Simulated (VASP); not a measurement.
A convergence study with VASP on distorted black phosphorus (space group P1): a few settings are varied, all else stays as given below, so the limit is that of these other settings. The cell's lengths are 1 % over those of the tabulated start and the atoms are displaced from their ideal sites, so it is off equilibrium.

```yaml
crystal:
  lattice:
    - [1.67155, -5.29240, 0.00000]
    - [1.67155, 5.29240, 0.00000]
    - [0.00000, 0.00000, 4.42380]
  atoms:
    - { symbol: P, position: [0.09898, 0.89867, 0.91784] }
    - { symbol: P, position: [0.39616, 0.60133, 0.41118] }
    - { symbol: P, position: [0.59473, 0.38986, 0.58512] }
    - { symbol: P, position: [0.92826, 0.12827, 0.08587] }
```

Calculation: PBE GGA, VASP's PBE PAW potentials (set 64) (plane waves; VASP). The last row used: 900 eV cut-off, 6×6×4 Γ-centred mesh, Gaussian smearing of 0.050 eV, potentials P_h.

Gaps are read on the run's mesh, which can miss a band edge. Energies of different potentials or hybrids have different zeros.

```
setting                  E (eV/atom)  pressure (GPa)  largest force (eV/Å)  gap on the mesh (eV)  plane waves
-----------------------  -----------  --------------  --------------------  --------------------  -----------
ENCUT = 300, POTCAR P        -5.3428            0.88                 1.384                 0.182          945
ENCUT = 400, POTCAR P        -5.3466            1.09                 1.379                 0.182         1444
ENCUT = 520, POTCAR P        -5.3467            1.06                 1.379                 0.182         2136
ENCUT = 700, POTCAR P        -5.3470            1.08                 1.377                 0.182         3314
ENCUT = 900, POTCAR P        -5.3470            1.08                 1.377                 0.182         4829
ENCUT = 300, POTCAR P_h      -5.3167            1.26                 1.424                 0.181          945
ENCUT = 400, POTCAR P_h      -5.3308            1.11                 1.406                 0.179         1444
ENCUT = 520, POTCAR P_h      -5.3363            1.17                 1.400                 0.178         2136
ENCUT = 700, POTCAR P_h      -5.3373            1.26                 1.397                 0.178         3314
ENCUT = 900, POTCAR P_h      -5.3373            1.25                 1.396                 0.178         4829
```

Left out are rungs that failed or repeat a setting and relaxations that didn't move; long series are thinned to 24 rows.

The structure was generated from that of black phosphorus. The cell was not relaxed at this level, it is distorted from the ideal structure.
